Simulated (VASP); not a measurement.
# GaB5 (F-43m) in VASP: further runs

One crystal, GaB5, is run at these levels: PBE; tasks: single point, relaxation of cell and atoms.

All numbers are computed with VASP 6.6.1; they aren't measurements. Logs are shortened: lines on timing, memory, paths and dates and some standing lists are left out, and cuts for length are marked.

### Step 1. The undisturbed crystal

The structure is cubic, space group F-43m (No. 216). Conventional cell: a = 7.171 Å, b = 7.171 Å, c = 7.171 Å, α = 90.00°, β = 90.00°, γ = 90.00°. Ga (site symmetry -43m) is surrounded by 4 B at 2.06 Å. B (site symmetry 3m) has 3 B at 1.71 Å as nearest neighbours. B (site symmetry -43m) is surrounded by 12 B at 2.93 Å.

The cell was built by a generator and needn't be a form met in nature.

### Step 2. Single point, PBE (random cell by space group and Wyckoff sites (F-43m, No. 216))

INCAR

```
  ALGO = Normal
  EDIFF = 1E-7
  ENCUT = 520
  GGA = PE
  ISIF = 2
  ISMEAR = 0
  LASPH = True
  LCHARG = False
  LREAL = False
  LWAVE = False
  NBANDS = 23
  NELM = 60
  PREC = Accurate
  SIGMA = 0.1
```

KPOINTS

```
k-points
0
Gamma
  10 10 10
```

POSCAR

```
GaB5
1.0
    0.0000000000      3.5854800869      3.5854800869
    3.5854800869      0.0000000000      3.5854800869
    3.5854800869      3.5854800869      0.0000000000
Ga B
1 5
Direct
    0.7500000000      0.7500000000      0.7500000000
    0.5842244291      0.2473267126      0.5842244291
    0.5842244291      0.5842244291      0.5842244291
    0.2473267126      0.5842244291      0.5842244291
    0.5842244291      0.5842244291      0.2473267126
    0.2500000000      0.2500000000      0.2500000000
```

Potentials or basis: VASP PAW PBE potentials, release 64 (Ga_d, B).

Command:

```console
cat potpaw_PBE.64/Ga_d/POTCAR potpaw_PBE.64/B/POTCAR > POTCAR
mpirun -np 1 vasp_std > vasp.out
```

OUTCAR:

```text
EDIFF = 1E-7
   ENCUT = 520
   GGA = PE
   ISIF = 2
   ISMEAR = 0
   LASPH = True
   LREAL = False
   NELM = 60
   PREC = Accurate

 ion  position               nearest neighbor table
   1  0.750  0.750  0.750-   2 2.06   4 2.06   5 2.06   3 2.06
   2  0.584  0.247  0.584-   3 1.71   4 1.71   5 1.71   1 2.06
   3  0.584  0.584  0.584-   2 1.71   4 1.71   5 1.71   1 2.06
   4  0.247  0.584  0.584-   2 1.71   3 1.71   5 1.71   1 2.06
   5  0.584  0.584  0.247-   2 1.71   3 1.71   4 1.71   1 2.06
   6  0.250  0.250  0.250-

  LATTYP: Found a face centered cubic cell.
 ALAT       =     7.1709601738

  Lattice vectors:

 A1 = (   0.0000000000,   3.5854800869,   3.5854800869)
 A2 = (   3.5854800869,   0.0000000000,   3.5854800869)
 A3 = (   3.5854800869,   3.5854800869,   0.0000000000)

Analysis of symmetry for initial positions (statically):
=====================================================================
 Subroutine PRICEL returns:
 Original cell was already a primitive cell.

 Routine SETGRP: Setting up the symmetry group for a
 face centered cubic supercell.

 Subroutine GETGRP returns: Found 24 space group operations
 (whereof 24 operations were pure point group operations)
 out of a pool of 48 trial point group operations.

The static configuration has the point symmetry T_d .

Analysis of symmetry for dynamics (positions and initial velocities):
=====================================================================
 Subroutine PRICEL returns:
 Original cell was already a primitive cell.

 Routine SETGRP: Setting up the symmetry group for a
 face centered cubic supercell.

 Subroutine GETGRP returns: Found 24 space group operations
 (whereof 24 operations were pure point group operations)
 out of a pool of 48 trial point group operations.

The dynamic configuration has the point symmetry T_d .

 Subroutine INISYM returns: Found 24 space group operations
 (whereof 24 operations are pure point group operations),
 and found     1 'primitive' translations

----------------------------------------------------------------------------------------

                                     Primitive cell

  volume of cell :      92.1875

  direct lattice vectors                    reciprocal lattice vectors
     0.000000000  3.585480087  3.585480087    -0.139451339  0.139451339  0.139451339
     3.585480087  0.000000000  3.585480087     0.139451339 -0.139451339  0.139451339
     3.585480087  3.585480087  0.000000000     0.139451339  0.139451339 -0.139451339

  length of vectors
     5.070634567  5.070634567  5.070634567     0.241536805  0.241536805  0.241536805

  position of ions in fractional coordinates (direct lattice)
     0.750000000  0.750000000  0.750000000
     0.584224429  0.247326713  0.584224429
     0.584224429  0.584224429  0.584224429
     0.247326713  0.584224429  0.584224429
     0.584224429  0.584224429  0.247326713
     0.250000000  0.250000000  0.250000000

  ion indices of the primitive-cell ions
   primitive index   ion index
                 1           1
                 2           2
                 3           3
                 4           4
                 5           5
                 6           6

----------------------------------------------------------------------------------------

 KPOINTS: k-points

Automatic generation of k-mesh.
 Grid dimensions read from file:
 generate k-points for:   10   10   10

 Generating k-lattice:

  Cartesian coordinates                     Fractional coordinates (reciprocal lattice)
    -0.013945134  0.013945134  0.013945134     0.100000000  0.000000000  0.000000000
     0.013945134 -0.013945134  0.013945134     0.000000000  0.100000000  0.000000000
     0.013945134  0.013945134 -0.013945134     0.000000000  0.000000000  0.100000000

  Length of vectors
     0.024153680  0.024153680  0.024153680

  Shift w.r.t. Gamma in fractional coordinates (k-lattice)
     0.000000000  0.000000000  0.000000000

 Subroutine IBZKPT returns following result:
 ===========================================

 Found     47 irreducible k-points:

 Following reciprocal coordinates:
            Coordinates               Weight
  0.000000  0.000000  0.000000      1.000000
  0.100000  0.000000  0.000000      8.000000
  0.200000  0.000000  0.000000      8.000000
  0.300000  0.000000  0.000000      8.000000
  0.400000  0.000000  0.000000      8.000000
  0.500000  0.000000  0.000000      4.000000
[... 16 lines left out ...]
  0.300000  0.300000  0.000000      6.000000
  0.400000  0.300000  0.000000     24.000000
 [... further k-points ...]
   k-points           NKPTS =     47   k-points in BZ     NKDIM =     47   number of bands    NBANDS=     23
   number of dos      NEDOS =    301   number of ions     NIONS =      6
   total plane-waves  NPLWV =  64000
   dimension x,y,z NGX =    40 NGY =   40 NGZ =   40
   dimension x,y,z NGXF=    80 NGYF=   80 NGZF=   80
   ions per type =               1   5
   NGX,Y,Z   is equivalent  to a cutoff of  13.11, 13.11, 13.11 a.u.
   NGXF,Y,Z  is equivalent  to a cutoff of  26.23, 26.23, 26.23 a.u.
 SYSTEM =  unknown system
   PREC   = accura    normal or accurate (medium, high low for compatibility)
   ISTART =      0    job   : 0-new  1-cont  2-samecut
   ICHARG =      2    charge: 1-file 2-atom 10-const
   ISPIN  =      1    spin polarized calculation?
   LNONCOLLINEAR =      F non collinear calculations
   LSORBIT =      F    spin-orbit coupling
   LASPH  =      T    aspherical Exc in radial PAW
   ENCUT  =  520.0 eV  38.22 Ry    6.18 a.u.   9.43  9.43  9.43*2*pi/ulx,y,z
   NELM   =     60;   NELMIN=  2; NELMDL= -5     # of ELM steps
   EDIFF  = 0.1E-06   stopping-criterion for ELM
   LREAL  =      F    real-space projection
   EDIFFG = 0.1E-05   stopping-criterion for IOM
   NSW    =      0    number of steps for IOM
   IBRION =     -1    ionic relax: 0-MD 1-quasi-New 2-CG
   NFREE  =      0    steps in history (QN), initial steepest desc. (CG)
   ISIF   =      2    stress and relaxation
   ISYM   =      2    0-nonsym 1-usesym 2-fastsym
   POTIM  = 0.5000    time-step for ionic-motion
   TEBEG  =    0.0;   TEEND  =   0.0 temperature during run
   PSTRESS=    0.0 pullay stress
   NELECT =      28.0000    total number of electrons
   NUPDOWN=      -1.0000    fix difference up-down
   EMIN   =  10.00;   EMAX   =-10.00  energy-range for DOS
   EFERMI =   0.00;   METHOD = LEGACY
   ISMEAR =     0;   SIGMA  =   0.10  broadening in eV -4-tet -1-fermi 0-gaus
   EFERMI_NEDOS =   21; number of points for ismear=-14 and -15
   IALGO  =     38    algorithm
   IMIX   =      4    mixing-type and parameters
     AMIX     =   0.40;   BMIX     =  1.00
     AMIX_MAG =   1.60;   BMIX_MAG =  1.00
  volume/ion in A,a.u.               =      15.36       103.69
  Fermi-wavevector in a.u.,A,eV,Ry     =   1.100450  2.079548 16.476513  1.210990
  Thomas-Fermi vector in A             =   2.236861
   LORBIT       =      0    0 simple, 1 ext, 2 COOP (PROOUT), +10 PAW based schemes
   GGA     = PE    functional components
   LHFCALC =     F    Hartree Fock is set to
   AEXX    =    0.0000 exact exchange contribution
   IVDW    =     0    specifies the selected vdW correction
   LEPSILON=     F    determine dielectric tensor
   LRPA    =     F    only Hartree local field effects (RPA)
 non-spin polarized calculation
 Gauss-broadening in eV      SIGMA  =   0.10
  energy-cutoff  :      520.00
  volume of cell :       92.19
 maximum number of plane-waves:      2511
 NGX is ok and might be reduce to    40
   NGX = 19   NGY = 19   NGZ = 19

 number of electron      27.9999998 magnetization

 Free energy of the ion-electron system (eV)
  ---------------------------------------------------
  ext. energy  EPLUGINS =         0.00000000
  ---------------------------------------------------
  free energy    TOTEN  =       -26.10539085 eV

  energy without entropy =      -26.09851127  energy(sigma->0) =      -26.10195106

 E-fermi :   1.5142     XC(G=0):  -8.8844

 val. band max:        1.4613143769   @ k =   0.2000   0.2000   0.0000
 cond. band min:       1.5194992692   @ k =   0.5000   0.5000   0.0000
 fundamental gap:      0.0581848923
 Fermi energy:         1.5142331817

 k-point     1 :       0.0000    0.0000    0.0000
  band No.  band energies     occupation
      1     -12.1457      2.00000
      2     -12.1457      2.00000
      3     -12.1457      2.00000
      4     -12.0294      2.00000
      5     -12.0294      2.00000
      6     -11.4231      2.00000
[... 15 lines left out ...]
     22      10.0273      0.00000
     23      10.0413      0.00000

 k-point     2 :       0.1000    0.0000    0.0000
  band No.  band energies     occupation
      1     -12.1482      2.00000
      2     -12.1453      2.00000
      3     -12.1453      2.00000
      4     -12.0294      2.00000
      5     -12.0294      2.00000
      6     -11.3994      2.00000
[... 15 lines left out ...]
     22       9.7338      0.00000
     23       9.7338      0.00000

 k-point     3 :       0.2000    0.0000    0.0000
  band No.  band energies     occupation
      1     -12.1540      2.00000
      2     -12.1440      2.00000
      3     -12.1440      2.00000
      4     -12.0294      2.00000
      5     -12.0294      2.00000
      6     -11.3361      2.00000
[... 15 lines left out ...]
     22       9.1323      0.00000
     23       9.2178      0.00000
[... 495 lines left out ...]
 k-point    23 :       0.3000    0.3000    0.0000
  band No.  band energies     occupation
      1     -12.1669      2.00000
      2     -12.1395      2.00000
      3     -12.1395      2.00000
      4     -12.0327      2.00000
      5     -12.0268      2.00000
      6     -11.2018      2.00000
[... 15 lines left out ...]
     22       8.4303      0.00000
     23       8.6292      0.00000

 k-point    24 :       0.4000    0.3000    0.0000
  band No.  band energies     occupation
      1     -12.1704      2.00000
      2     -12.1383      2.00000
      3     -12.1382      2.00000
      4     -12.0333      2.00000
      5     -12.0266      2.00000
      6     -11.1487      2.00000
[... 15 lines left out ...]
     22       8.5468      0.00000
     23       8.7508      0.00000

 [... further k-points ...]

------------------------ aborting loop because EDIFF is reached ----------------------------------------

  FORCE on cell =-STRESS in cart. coord.  units (eV):
  Direction    XX          YY          ZZ          XY          YZ          ZX
  --------------------------------------------------------------------------------------
  -------------------------------------------------------------------------------------
  Total        0.0139012      0.0139012      0.0139012     -0.0000000      0.0000000     -0.0000000
  in kB        0.2415961      0.2415961      0.2415961     -0.0000000      0.0000000     -0.0000000
  external PRESSURE =       0.2415961 kB  Pullay stress =       0.0000000 kB

 VOLUME and BASIS-vectors are now :
 -----------------------------------------------------------------------------
  energy-cutoff  :      520.00
  volume of cell :       92.19
      direct lattice vectors                 reciprocal lattice vectors
     0.000000000  3.585480087  3.585480087    -0.139451339  0.139451339  0.139451339
     3.585480087  0.000000000  3.585480087     0.139451339 -0.139451339  0.139451339
     3.585480087  3.585480087  0.000000000     0.139451339  0.139451339 -0.139451339

 POSITION                                       TOTAL-FORCE (eV/Angst)
 -----------------------------------------------------------------------------------
      5.37822      5.37822      5.37822         0.000000      0.000000      0.000000
      2.98151      4.18945      2.98151        -0.010225      0.010225     -0.010225
      4.18945      4.18945      4.18945         0.010225      0.010225      0.010225
      4.18945      2.98151      2.98151         0.010225     -0.010225     -0.010225
      2.98151      2.98151      4.18945        -0.010225     -0.010225      0.010225
      1.79274      1.79274      1.79274         0.000000      0.000000      0.000000
 -----------------------------------------------------------------------------------
    total drift:                               -0.000002     -0.000002     -0.000002

  FREE ENERGIE OF THE ION-ELECTRON SYSTEM (eV)
  ---------------------------------------------------
  free  energy   TOTEN  =       -26.1053908494 eV

  energy  without entropy=      -26.0985112710  energy(sigma->0) =      -26.10195106
```

It took 53 s on 1 thread of Intel Xeon 6975P-C (Granite Rapids), shared host; peak memory 0.28 GiB.

Results:

```yaml
Free_energy: -26.1054 eV
Pressure: 0.0 GPa
Largest_force: 0.018 eV/Å
Band_gap_on_the_k_mesh: none (metal or under the smearing width)
```

Forces on the atoms (eV/Å):
```
Ga   0.000  0.000  0.000
B   -0.010  0.010 -0.010
B    0.010  0.010  0.010
B    0.010 -0.010 -0.010
B   -0.010 -0.010  0.010
B    0.000  0.000  0.000
```

### Step 3. Relaxation of cell and atoms, PBE (random cell by space group and Wyckoff sites (F-43m, No. 216))

INCAR

```
ALGO     = Normal         # electronic algorithm
EDIFF    = 1E-7           # SCF threshold, eV
EDIFFG   = -0.01          # ionic threshold
ENCUT    = 600            # plane-wave cutoff, eV
GGA      = PE             # functional
IBRION   = 2              # ionic algorithm
ISIF     = 3              # what is computed and relaxed
ISMEAR   = 0              # smearing method
LASPH    = T              # aspherical terms in the spheres
LCHARG   = F              # write CHGCAR
LREAL    = F              # projectors in reciprocal space
LWAVE    = F              # write WAVECAR
NELM     = 80             # most SCF steps
NSW      = 100            # ionic steps
PREC     = Accurate       # precision mode
SIGMA    = 0.1            # smearing width, eV
```

KPOINTS is that of step 2.

POSCAR

```
GaB5
1.0
    0.0000000000      3.5844284619      3.5844284619
    3.5844284619      0.0000000000      3.5844284619
    3.5844284619      3.5844284619      0.0000000000
Ga B
1 5
Direct
    0.7500000000      0.7500000000      0.7500000000
    0.5842531858      0.2472404425      0.5842531858
    0.5842531858      0.5842531858      0.5842531858
    0.2472404425      0.5842531858      0.5842531858
    0.5842531858      0.5842531858      0.2472404425
    0.2500000000      0.2500000000      0.2500000000
```

Potentials or basis: VASP PAW PBE potentials, release 64 (Ga_d, B).

Command:

```console
cat potpaw_PBE.64/Ga_d/POTCAR potpaw_PBE.64/B/POTCAR > POTCAR
mpirun -np 1 vasp_std > vasp.out
```

Wall time 53 s (1 thread of Intel Xeon 6975P-C (Granite Rapids), shared host); peak memory 0.28 GiB.

The run converged. Its results:

```yaml
Free_energy: -26.1079 eV
Pressure_after_relaxing: 0.1 GPa
Largest_force_after_relaxing: 0.005 eV/Å
Band_gap_on_the_k_mesh: none (metal or under the smearing width)
```

Forces in eV/Å, atoms in the order of the input:
```
Ga   0.000  0.000  0.000
B   -0.003  0.003 -0.003
B    0.003  0.003  0.003
B    0.003 -0.003 -0.003
B   -0.003 -0.003  0.003
B    0.000  0.000  0.000
```

Final structure:
```
Ga B
1.0
     0.00000    3.58443    3.58443
     3.58443    0.00000    3.58443
     3.58443    3.58443    0.00000
Ga B
1 5
Direct
  0.75000 0.75000 0.75000
  0.58425 0.24724 0.58425
  0.58425 0.58425 0.58425
  0.24724 0.58425 0.58425
  0.58425 0.58425 0.24724
  0.25000 0.25000 0.25000
```

Levels at points of the mesh, in eV from the Fermi level:
```
           k point  band 11  band 12  band 13  band 14  band 15  band 16  band 17  band 18
(0.00, 0.00, 0.00)    -4.01    -2.23    -2.23    -2.23     0.62     0.62     2.00     2.00
(0.50, 0.00, 0.00)    -2.36    -1.70    -1.70    -1.14     0.99     0.99     1.93     2.15
(0.50, 0.50, 0.00)    -3.49    -1.50     0.01     0.01     0.19     1.44     1.99     1.99
```

Caveat: the relaxation stopped at its first step, so nothing moved.

### Step 4. Single point, PBE (random cell by space group and Wyckoff sites (F-43m, No. 216))

INCAR

```
SYSTEM = GaB5
  ALGO = Normal
  EDIFF = 1E-6
  ENCUT = 520
  GGA = PE
  ISIF = 2
  ISMEAR = 0
  LASPH = .True.
  LCHARG = .False.
  LREAL = .False.
  LWAVE = .False.
  NBANDS = 23
  NELM = 80
  PREC = Accurate
  SIGMA = 0.1
```

KPOINTS

```
k-points
0
Gamma
  6 6 6
  0 0 0
```

POSCAR

```
GaB5
1.0
    0.0000000000      3.0324179100      3.0324179100
    3.0324179100      0.0000000000      3.0324179100
    3.0324179100      3.0324179100      0.0000000000
Ga B
1 5
Direct
    0.2500000000      0.2500000000      0.2500000000
    0.3971402300      0.3971402300      0.3971402300
    0.3971402300      0.3971402300      0.8085793100
    0.3971402300      0.8085793100      0.3971402300
    0.8085793100      0.3971402300      0.3971402300
    0.7500000000      0.7500000000      0.7500000000
```

Command:

```console
cat potpaw_PBE.64/Ga_d/POTCAR potpaw_PBE.64/B/POTCAR > POTCAR
mpirun -np 1 vasp_std > vasp.out
```

Wall time 9.2 s (1 thread of Intel Xeon 6975P-C (Granite Rapids), shared host); peak memory 0.17 GiB.

Results (log left out):

- Free energy: -14.4303 eV
- Pressure: 96.7 GPa
- Largest force: 16.445 eV/Å
- Band gap on the k mesh: none (metal or under the smearing width)

Forces in eV/Å, atoms in the order of the input:
```
Ga   0.000  0.000  0.000
B    9.495  9.495  9.495
B   -9.495 -9.495  9.495
B   -9.495  9.495 -9.495
B    9.495 -9.495 -9.495
B    0.000  0.000  0.000
```

Levels at points of the mesh, in eV from the Fermi level:
| k point | band 10 | band 11 | band 12 | band 13 | band 14 | band 15 | band 16 | band 17 | band 18 | band 19 |
| --- | --- | --- | --- | --- | --- | --- | --- | --- | --- | --- |
| (0.00, 0.00, 0.00) | -5.26 | -3.60 | -3.60 | -3.60 | -3.35 | -0.37 | -0.37 | 1.92 | 1.92 | 1.92 |
| (0.50, 0.00, 0.00) | -5.62 | -4.14 | -4.14 | -1.67 | -0.57 | 0.95 | 0.95 | 3.03 | 3.03 | 3.85 |
| (0.50, 0.50, 0.00) | -7.48 | -6.00 | -0.14 | -0.14 | 0.75 | 0.87 | 1.50 | 3.56 | 3.56 | 3.84 |

Caveat: the pressure on the cell as given is tens of GPa; forces of over 1 eV/Å show positions far from the minimum, so gaps and moduli don't describe the material at rest.

### Step 5. The runs side by side

| task | cell | k mesh | cutoff (eV) | gap on the mesh (eV) | pressure (GPa) | largest force (eV/Å) |
| --- | --- | --- | --- | --- | --- | --- |
| single point | random cell by space group and Wyckoff sites (F-43m, No. 216) | 10 × 10 × 10 | 520 | none | 0.0 | 0.02 |
| relaxation of cell and atoms | relaxed from: random cell by space group and Wyckoff sites (F-43m, No. 216) | 10 × 10 × 10 | 600 | none | 0.1 | - |
| single point | random cell by space group and Wyckoff sites (F-43m, No. 216) | 6 × 6 × 6 | 520 | none | 96.7 | 16.45 |

Alike in all rows: level PBE; potentials or basis VASP PAW PBE potentials, release 64 (Ga_d, B); no spin polarisation; smearing gaussian 0.1 eV.

Caveats: the relaxation stopped at its first step, so nothing moved (some runs); the pressure on the cell as given is tens of GPa (some runs); forces of over 1 eV/Å show positions far from the minimum, so gaps and moduli don't describe the material at rest (some runs).

Total energies depend on the potentials used, so only differences within one code and one set of settings carry meaning.
